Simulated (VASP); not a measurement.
# AgAu (P4/mmm) in VASP: a series of runs

The runs below take AgAu through single point, with PBE, RPBE+D3(BJ).

Program: VASP 6.6.1. These are calculated values, not measurements. Logs are shortened: lines on timing, memory, paths and dates and some standing lists are left out, and cuts for length are marked.

## (1) The cell of the first run

It takes space group P4/mmm (No. 123, tetragonal). Conventional cell: a = 2.995 Å, b = 2.995 Å, c = 4.208 Å, α = 90.00°, β = 90.00°, γ = 90.00°. Ag (site symmetry 4/mmm) has 8 Au at 2.99 Å and 4 Ag at 2.99 Å within 3.9 Å. Au (site symmetry 4/mmm) has 8 Ag at 2.99 Å and 4 Au at 2.99 Å within 3.9 Å.

## (2) Single point, PBE (18.87 Å³/atom)

Input file INCAR:

```
SYSTEM = AgAu
ALGO = Normal
EDIFF = 1E-6
ENCUT = 500
GGA = PE
GGA_COMPAT = .FALSE.
ISIF = 2
ISMEAR = -1
LASPH = .TRUE.
LCHARG = .TRUE.
LELF = .TRUE.
LREAL = .FALSE.
LVHAR = .TRUE.
LWAVE = .FALSE.
NBANDS = 18
NELM = 120
PREC = Accurate
SIGMA = 0.05
```

Input file KPOINTS:

```
k-points
0
G
  9 9 6
  0 0 0
```

Input file POSCAR:

```
AgAu
1.0
    2.9949672905      0.0000000000      0.0000000000
    0.0000000000      2.9949672905      0.0000000000
    0.0000000000      0.0000000000      4.2076093361
Ag Au
1 1
Direct
    0.0000000000      0.0000000000      0.0000000000
    0.5000000000      0.5000000000      0.5000000000
```

Potentials or basis: VASP PAW PBE potentials, release 64 (Ag, Au).

On the command line:

```sh
> cat potpaw_PBE.64/Ag/POTCAR potpaw_PBE.64/Au/POTCAR > POTCAR
> mpirun -np 1 vasp_std > vasp.out
```

OUTCAR:

```text
SYSTEM = AgAu
   EDIFF = 1E-6
   ENCUT = 500
   GGA = PE
   ISIF = 2
   ISMEAR = -1
   LASPH = .TRUE.
   LREAL = .FALSE.
   NELM = 120
   PREC = Accurate

 ion  position               nearest neighbor table
   1  0.000  0.000  0.000-   2 2.99   2 2.99   2 2.99   2 2.99   2 2.99   2 2.99   2 2.99   2 2.99

   2  0.500  0.500  0.500-   1 2.99   1 2.99   1 2.99   1 2.99   1 2.99   1 2.99   1 2.99   1 2.99

  LATTYP: Found a simple tetragonal cell.
 ALAT       =     2.9949672905
 C/A-ratio  =     1.4048932519

  Lattice vectors:

 A1 = (   2.9949672905,   0.0000000000,   0.0000000000)
 A2 = (   0.0000000000,   2.9949672905,   0.0000000000)
 A3 = (   0.0000000000,   0.0000000000,   4.2076093361)

Analysis of symmetry for initial positions (statically):
=====================================================================
 Subroutine PRICEL returns:
 Original cell was already a primitive cell.

 Routine SETGRP: Setting up the symmetry group for a
 simple tetragonal supercell.

 Subroutine GETGRP returns: Found 16 space group operations
 (whereof 16 operations were pure point group operations)
 out of a pool of 16 trial point group operations.

The static configuration has the point symmetry D_4h.

Analysis of symmetry for dynamics (positions and initial velocities):
=====================================================================
 Subroutine PRICEL returns:
 Original cell was already a primitive cell.

 Routine SETGRP: Setting up the symmetry group for a
 simple tetragonal supercell.

 Subroutine GETGRP returns: Found 16 space group operations
 (whereof 16 operations were pure point group operations)
 out of a pool of 16 trial point group operations.

The dynamic configuration has the point symmetry D_4h.

 Subroutine INISYM returns: Found 16 space group operations
 (whereof 16 operations are pure point group operations),
 and found     1 'primitive' translations

----------------------------------------------------------------------------------------

                                     Primitive cell

  volume of cell :      37.7415

  direct lattice vectors                    reciprocal lattice vectors
     2.994967290  0.000000000  0.000000000     0.333893463  0.000000000  0.000000000
     0.000000000  2.994967290  0.000000000     0.000000000  0.333893463  0.000000000
     0.000000000  0.000000000  4.207609336     0.000000000  0.000000000  0.237664650

  length of vectors
     2.994967290  2.994967290  4.207609336     0.333893463  0.333893463  0.237664650

  position of ions in fractional coordinates (direct lattice)
     0.000000000  0.000000000  0.000000000
     0.500000000  0.500000000  0.500000000

  ion indices of the primitive-cell ions
   primitive index   ion index
                 1           1
                 2           2

----------------------------------------------------------------------------------------

 KPOINTS: k-points

Automatic generation of k-mesh.
 Grid dimensions read from file:
 generate k-points for:    9    9    6

 Generating k-lattice:

  Cartesian coordinates                     Fractional coordinates (reciprocal lattice)
     0.037099274  0.000000000  0.000000000     0.111111111  0.000000000  0.000000000
     0.000000000  0.037099274  0.000000000     0.000000000  0.111111111  0.000000000
     0.000000000  0.000000000  0.039610775     0.000000000  0.000000000  0.166666667

  Length of vectors
     0.037099274  0.037099274  0.039610775

  Shift w.r.t. Gamma in fractional coordinates (k-lattice)
     0.000000000  0.000000000  0.000000000

 Subroutine IBZKPT returns following result:
 ===========================================

 Found     60 irreducible k-points:

 Following reciprocal coordinates:
            Coordinates               Weight
  0.000000  0.000000  0.000000      1.000000
  0.111111  0.000000  0.000000      4.000000
  0.222222  0.000000  0.000000      4.000000
  0.333333  0.000000  0.000000      4.000000
  0.444444  0.000000  0.000000      4.000000
  0.111111  0.111111  0.000000      4.000000
[... 16 lines left out ...]
  0.333333  0.111111  0.166667     16.000000
  0.444444  0.111111  0.166667     16.000000
 [... further k-points ...]
   k-points           NKPTS =     60   k-points in BZ     NKDIM =     60   number of bands    NBANDS=     18
   number of dos      NEDOS =    301   number of ions     NIONS =      2
   total plane-waves  NPLWV =  18432
   dimension x,y,z NGX =    24 NGY =   24 NGZ =   32
   dimension x,y,z NGXF=    48 NGYF=   48 NGZF=   64
   ions per type =               1   1
   NGX,Y,Z   is equivalent  to a cutoff of  13.32, 13.32, 12.64 a.u.
   NGXF,Y,Z  is equivalent  to a cutoff of  26.64, 26.64, 25.29 a.u.
 SYSTEM =  AgAu
   PREC   = accura    normal or accurate (medium, high low for compatibility)
   ISTART =      0    job   : 0-new  1-cont  2-samecut
   ICHARG =      2    charge: 1-file 2-atom 10-const
   ISPIN  =      1    spin polarized calculation?
   LNONCOLLINEAR =      F non collinear calculations
   LSORBIT =      F    spin-orbit coupling
   LASPH  =      T    aspherical Exc in radial PAW
   ENCUT  =  500.0 eV  36.75 Ry    6.06 a.u.   5.46  5.46  7.67*2*pi/ulx,y,z
   NELM   =    120;   NELMIN=  2; NELMDL= -5     # of ELM steps
   EDIFF  = 0.1E-05   stopping-criterion for ELM
   LREAL  =      F    real-space projection
   EDIFFG = 0.1E-04   stopping-criterion for IOM
   NSW    =      0    number of steps for IOM
   IBRION =     -1    ionic relax: 0-MD 1-quasi-New 2-CG
   NFREE  =      0    steps in history (QN), initial steepest desc. (CG)
   ISIF   =      2    stress and relaxation
   ISYM   =      2    0-nonsym 1-usesym 2-fastsym
   POTIM  = 0.5000    time-step for ionic-motion
   TEBEG  =    0.0;   TEEND  =   0.0 temperature during run
   PSTRESS=    0.0 pullay stress
   NELECT =      22.0000    total number of electrons
   NUPDOWN=      -1.0000    fix difference up-down
   EMIN   =  10.00;   EMAX   =-10.00  energy-range for DOS
   EFERMI =   0.00;   METHOD = LEGACY
   ISMEAR =    -1;   SIGMA  =   0.05  broadening in eV -4-tet -1-fermi 0-gaus
   EFERMI_NEDOS =   21; number of points for ismear=-14 and -15
   IALGO  =     38    algorithm
   IMIX   =      4    mixing-type and parameters
     AMIX     =   0.40;   BMIX     =  1.00
     AMIX_MAG =   1.60;   BMIX_MAG =  1.00
  volume/ion in A,a.u.               =      18.87       127.35
  Fermi-wavevector in a.u.,A,eV,Ry     =   1.367548  2.584291 25.445441  1.870187
  Thomas-Fermi vector in A             =   2.493591
   LORBIT       =      0    0 simple, 1 ext, 2 COOP (PROOUT), +10 PAW based schemes
   GGA     = PE    functional components
   LHFCALC =     F    Hartree Fock is set to
   AEXX    =    0.0000 exact exchange contribution
   IVDW    =     0    specifies the selected vdW correction
   LEPSILON=     F    determine dielectric tensor
   LRPA    =     F    only Hartree local field effects (RPA)
 non-spin polarized calculation
  energy-cutoff  :      500.00
  volume of cell :       37.74
 maximum number of plane-waves:       983
 NGX is ok and might be reduce to    24
   NGX = 11   NGY = 11   NGZ = 15

 number of electron      22.0000002 magnetization

 Free energy of the ion-electron system (eV)
  ---------------------------------------------------
  ext. energy  EPLUGINS =         0.00000000
  ---------------------------------------------------
  free energy    TOTEN  =        -6.03450161 eV

  energy without entropy =       -6.02758442  energy(sigma->0) =       -6.03104302

 E-fermi :   7.4603     XC(G=0): -11.8618

 val. band max:        7.4474808061   @ k =   0.0000   0.0000   0.1667
 cond. band min:       7.4667193177   @ k =   0.4444   0.3333   0.1667
 fundamental gap:      0.0192385116
 Fermi energy:         7.4603125557

 k-point     1 :       0.0000    0.0000    0.0000
  band No.  band energies     occupation
      1      -0.5444      2.00000
      2       1.5419      2.00000
      3       1.6779      2.00000
      4       3.1347      2.00000
      5       3.1347      2.00000
      6       3.1777      2.00000
[... 10 lines left out ...]
     17      23.3281      0.00000
     18      24.4871      0.00000

 k-point     2 :       0.1111    0.0000    0.0000
  band No.  band energies     occupation
      1      -0.2952      2.00000
      2       1.6588      2.00000
      3       1.8145      2.00000
      4       3.0692      2.00000
      5       3.1961      2.00000
      6       3.2640      2.00000
[... 10 lines left out ...]
     17      23.5875      0.00000
     18      24.5651      0.00000

 k-point     3 :       0.2222    0.0000    0.0000
  band No.  band energies     occupation
      1       0.3967      2.00000
      2       1.8964      2.00000
      3       2.2500      2.00000
      4       2.9164      2.00000
      5       3.3707      2.00000
      6       3.4216      2.00000
[... 10 lines left out ...]
     17      22.1749      0.00000
     18      23.8811      0.00000

 k-point     4 :       0.3333    0.0000    0.0000
  band No.  band energies     occupation
      1       1.3277      2.00000
      2       2.2094      2.00000
      3       2.7668      2.00000
      4       2.7783      2.00000
      5       3.4051      2.00000
      6       3.4238      2.00000
[... 375 lines left out ...]
      4       2.8317      2.00000
      5       3.3667      2.00000
      6       3.4962      2.00000
[... 10 lines left out ...]
     17      23.0096      0.00000
     18      24.3166      0.00000

 k-point    23 :       0.3333    0.1111    0.1667
  band No.  band energies     occupation
      1       1.4897      2.00000
      2       2.3227      2.00000
      3       2.6430      2.00000
      4       2.8983      2.00000
      5       3.2330      2.00000
      6       3.3374      2.00000
[... 10 lines left out ...]
     17      22.4181      0.00000
     18      23.3689      0.00000

 k-point    24 :       0.4444    0.1111    0.1667
  band No.  band energies     occupation
      1       1.8395      2.00000
      2       2.2275      2.00000
      3       2.7713      2.00000
      4       3.0156      2.00000
      5       3.1652      2.00000
      6       3.3801      2.00000
[... 10 lines left out ...]
     17      20.6460      0.00000
     18      22.0212      0.00000

 [... further k-points ...]

------------------------ aborting loop because EDIFF is reached ----------------------------------------

  FORCE on cell =-STRESS in cart. coord.  units (eV):
  Direction    XX          YY          ZZ          XY          YZ          ZX
  --------------------------------------------------------------------------------------
  -------------------------------------------------------------------------------------
  Total       -1.4147830     -1.4147830     -1.0745290      0.0000000      0.0000000      0.0000000
  in kB      -60.0593790    -60.0593790    -45.6151527      0.0000000      0.0000000      0.0000000
  external PRESSURE =     -55.2446369 kB  Pullay stress =       0.0000000 kB

 VOLUME and BASIS-vectors are now :
 -----------------------------------------------------------------------------
  energy-cutoff  :      500.00
  volume of cell :       37.74
      direct lattice vectors                 reciprocal lattice vectors
     2.994967290  0.000000000  0.000000000     0.333893463  0.000000000  0.000000000
     0.000000000  2.994967290  0.000000000     0.000000000  0.333893463  0.000000000
     0.000000000  0.000000000  4.207609336     0.000000000  0.000000000  0.237664650

 POSITION                                       TOTAL-FORCE (eV/Angst)
 -----------------------------------------------------------------------------------
      0.00000      0.00000      0.00000         0.000000      0.000000      0.000000
      1.49748      1.49748      2.10380         0.000000      0.000000      0.000000
 -----------------------------------------------------------------------------------
    total drift:                                0.000000      0.000000     -0.000000

  FREE ENERGIE OF THE ION-ELECTRON SYSTEM (eV)
  ---------------------------------------------------
  free  energy   TOTEN  =        -6.0345016136 eV

  energy  without entropy=       -6.0275844203  energy(sigma->0) =       -6.03104302
```

It took 25 s on 1 thread of Intel Xeon 8481C, shared host; peak memory 0.18 GiB.

What came out:

* Free energy: -6.0345 eV
* Pressure: -5.5 GPa
* Band gap on the k mesh: zero (bands 11 and 12 overlap by 5.64 eV)

Caveat: the cell stands under tension; spin-orbit coupling is left out, which moves the levels of the heavy elements.

## (3) Single point, RPBE+D3(BJ)

This run uses another cell than the first one, of 14.59 Å³/atom.

Input file INCAR:

```
SYSTEM = AgAu
  PREC = Accurate
  ENCUT = 500
  EDIFF = 1E-6
  ISMEAR = -1
  SIGMA = 0.05
  LREAL = .FALSE.
  LASPH = .TRUE.
  NELM = 120
  ALGO = Normal
  ISIF = 2
  LWAVE = .FALSE.
  LCHARG = .FALSE.
  GGA = RP
  IVDW = 12
  NBANDS = 18
  GGA_COMPAT = .FALSE.
```

Input file KPOINTS:

```
Automatic mesh
0
G
  9 9 6
  0 0 0
```

Input file POSCAR:

```
AgAu
1.0
    2.7290438426      0.0000000000      0.0000000000
    0.0000000000      2.7290438426      0.0000000000
    0.0000000000      0.0000000000      3.9183392288
Ag Au
1 1
Direct
    0.0000000000      0.0000000000      0.0000000000
    0.5000000000      0.5000000000      0.5000000000
```

Potentials or basis: VASP PAW PBE potentials, release 64 (Ag, Au).

On the command line:

```sh
> cat potpaw_PBE.64/Ag/POTCAR potpaw_PBE.64/Au/POTCAR > POTCAR
> mpirun -np 1 vasp_std > vasp.out
```

Run time: 19 s. Hardware: 1 thread of Intel Xeon 8481C, shared host; peak memory 0.16 GiB.

The run converged. Its results:

```
Free energy                : -11.8501 eV
Pressure                   : -0.5 GPa
Band gap on the k mesh     : zero (bands 11 and 12 overlap by 7.01 eV)
Dispersion energy per atom : -3.867 eV
```

Levels at points of the mesh, in eV from the Fermi level:
| k point | band 7 | band 8 | band 9 | band 10 | band 11 | band 12 | band 13 | band 14 | band 15 | band 16 |
| --- | --- | --- | --- | --- | --- | --- | --- | --- | --- | --- |
| (0.00, 0.00, 0.00) | -4.06 | -4.01 | -2.54 | -2.30 | -2.30 | 0.78 | 7.50 | 11.11 | 11.11 | 15.10 |
| (0.00, 0.00, 0.50) | -4.49 | -4.49 | -3.94 | -3.94 | -3.75 | -2.85 | 15.53 | 15.62 | 15.62 | 16.68 |

Caveat: the dispersion term is far too large for a dense solid, which distorts pressure and volume; the PAW data sets were made with another functional, which shifts forces and pressure a little; spin-orbit coupling is left out, which moves the levels of the heavy elements.

The gap in the log of VASP goes by the Fermi energy; the results here count the filled bands.